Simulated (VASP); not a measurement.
Si3P4:

```xyz
7
Lattice="4.6688 0.0000 0.0000 0.0000 4.6688 0.0000 0.0000 0.0000 4.6688" Properties=species:S:1:pos:R:3 pbc="T T T"
Si    2.3344    2.3344    0.0000
Si    0.0000    2.3344    2.3344
Si    2.3344    0.0000    2.3344
P     2.3344    2.3344    2.3344
P     2.3344    0.0000    0.0000
P     0.0000    2.3344    0.0000
P     0.0000    0.0000    2.3344
```

The cell was built by a generator and needn't be a form met in nature.

| Quantity | Value |
| --- | --- |
| Program | VASP 6.6.1 |
| Task | relaxation of cell and atoms |
| Functional | PBE |
| Potentials or basis | VASP PAW PBE potentials, release 64 (Si, P) |
| Cutoff | 520 eV |
| k mesh | 3 × 3 × 3 |
| Occupations | gaussian, width 0.15 eV |
| Spin | no spin polarisation |

At the start: pressure 15.2 GPa; volume 14.54 Å³/atom.

Task: How do energy, volume and symmetry change on relaxing?

Result: Over 3 steps the energy falls by 78.4 meV/atom and the volume is 16.42 Å³/atom (+13.0 %); space group Pm-3m (No. 221, to 0.05 Å).

The path:
| step | energy change (eV) | largest force (eV/Å) | pressure (GPa) | volume (Å³) |
| --- | --- | --- | --- | --- |
| 1 | 0.0000 | 0.0000 | 15.18 | 101.77 |
| 2 | -0.3991 | 0.0000 | -5.50 | 123.44 |
| 3 | -0.5488 | 0.0000 | 0.09 | 114.96 |

Final structure:
```
Si P
1.0
     4.86234    0.00000    0.00000
     0.00000    4.86234    0.00000
     0.00000    0.00000    4.86234
Si P
3 4
Direct
  0.50000 0.50000 0.00000
  0.00000 0.50000 0.50000
  0.50000 0.00000 0.50000
  0.50000 0.50000 0.50000
  0.50000 0.00000 0.00000
  0.00000 0.50000 0.00000
  0.00000 0.00000 0.50000
```

Caveat: the k mesh is coarse (spacing up to 0.45 Å⁻¹), so the values aren't converged.

Time and hardware: the PBE cell relaxation behind this (7 atoms in its input) needed 4.5 s on 4 MPI ranks of Intel Xeon 6975P-C (Granite Rapids). The command was `mpirun -np 4 vasp_std > vasp.out`. The host was shared with other jobs, which can slow a run.
